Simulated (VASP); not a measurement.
Level of theory: PBEsol GGA, VASP's PBE PAW potentials (set 64) (plane waves; VASP 6.6.1).

The input files of a VASP run:

### INCAR
```
SYSTEM = WO3
PREC = Accurate
ENCUT = 520
EDIFF = 1E-7
NELM = 100
ALGO = Normal
LREAL = .FALSE.
LASPH = .TRUE.
ISMEAR = -5
GGA = PS
LMAXMIX = 6
LWAVE = .FALSE.
LCHARG = .TRUE.
LORBIT = 11
NEDOS = 601
ISIF = 2
LEFG = .TRUE.
```

File POSCAR:
```
WO3
1.0
  5.3357223900   0.0000000000   0.0000000000
  0.0000000000   5.3357223900   0.0000000000
  0.0000000000   0.0000000000   3.9181597945
W O
2 6
Direct
  0.5000000000   0.0000000000   0.9400120923
  0.0000000000   0.5000000000   0.0599879077
  0.5000000000   0.0000000000   0.4878820528
  0.0000000000   0.5000000000   0.5121179472
  0.2500000000   0.2500000000   1.0000000000
  0.2500000000   0.7500000000   0.0000000000
  0.7500000000   0.7500000000   1.0000000000
  0.7500000000   0.2500000000   1.0000000000
```

File KPOINTS:
```
Automatic mesh
0
Gamma
5 5 6
0 0 0
```

POTCAR, in this order: W_sv O (PBE.64 set). Program: vasp_std.

Output

OSZICAR:
```
       N       E                     dE             d eps       ncg     rms          rms(c)
DAV:   1     0.700578251617E+03    0.70058E+03   -0.37742E+04  1952   0.174E+03
DAV:   2    -0.391220654472E+02   -0.73970E+03   -0.71435E+03  2184   0.497E+02
DAV:   3    -0.918846901500E+02   -0.52763E+02   -0.52279E+02  2126   0.137E+02
DAV:   4    -0.929340725156E+02   -0.10494E+01   -0.10467E+01  2108   0.210E+01
DAV:   5    -0.929557941633E+02   -0.21722E-01   -0.21718E-01  2010   0.296E+00    0.730E+01
DAV:   6    -0.771357757257E+02    0.15820E+02   -0.84188E+01  2100   0.610E+01    0.200E+01
DAV:   7    -0.764676745162E+02    0.66810E+00   -0.94320E+00  1972   0.194E+01    0.173E+01
DAV:   8    -0.761327380125E+02    0.33494E+00   -0.15753E+00  2120   0.999E+00    0.245E+00
DAV:   9    -0.760977821011E+02    0.34956E-01   -0.12679E-01  2132   0.278E+00    0.493E-01
DAV:  10    -0.760970770756E+02    0.70503E-03   -0.93447E-03  2254   0.701E-01    0.210E-01
DAV:  11    -0.760976379025E+02   -0.56083E-03   -0.15482E-03  2230   0.236E-01    0.448E-02
DAV:  12    -0.760977868185E+02   -0.14892E-03   -0.24626E-04  2100   0.852E-02    0.429E-02
DAV:  13    -0.760978082737E+02   -0.21455E-04   -0.65290E-05  2016   0.545E-02    0.782E-03
DAV:  14    -0.760978193938E+02   -0.11120E-04   -0.16961E-05  2052   0.224E-02    0.580E-03
DAV:  15    -0.760978204175E+02   -0.10236E-05   -0.16041E-06  2094   0.810E-03    0.226E-03
DAV:  16    -0.760978204879E+02   -0.70445E-07   -0.47389E-07  1862   0.414E-03
   1 F= -.76097820E+02 E0= -.76097820E+02  d E =0.000000E+00
```

### OUTCAR
```
------------------------ aborting loop because EDIFF is reached ----------------------------------------
  FORCE on cell =-STRESS in cart. coord.  units (eV):
  Direction    XX          YY          ZZ          XY          YZ          ZX
  --------------------------------------------------------------------------------------
  Total        0.0044575      0.0044575     -0.1206708      0.0000000      0.0000000      0.0000000
  in kB        0.0640227      0.0640227     -1.7331821      0.0000000      0.0000000      0.0000000
  external PRESSURE =      -0.5350455 kB  Pullay stress =       0.0000000 kB
  volume of cell :      111.55
      direct lattice vectors                 reciprocal lattice vectors
     5.335722390  0.000000000  0.000000000     0.187416047  0.000000000  0.000000000
     0.000000000  5.335722390  0.000000000     0.000000000  0.187416047  0.000000000
     0.000000000  0.000000000  3.918159795     0.000000000  0.000000000  0.255221852
  FREE ENERGIE OF THE ION-ELECTRON SYSTEM (eV)
  ---------------------------------------------------
  free  energy   TOTEN  =       -76.0978204879 eV

  energy  without entropy=      -76.0978204879  energy(sigma->0) =      -76.09782049

 total charge

# of ion       s       p       d       tot
------------------------------------------
    1        2.404   6.558   3.071  12.033
    2        2.404   6.558   3.071  12.033
    3        1.573   3.468   0.000   5.041
    4        1.573   3.468   0.000   5.041
    5        1.565   3.505   0.000   5.070
    6        1.565   3.505   0.000   5.070
    7        1.565   3.505   0.000   5.070
    8        1.565   3.505   0.000   5.070
--------------------------------------------------
tot         14.214  34.072   6.142  54.428
```
(Selected blocks of OUTCAR.)

The structure comes from a computed database's WO3 entry (P4/nmm); how it stands against other phases isn't given here. It was relaxed first.
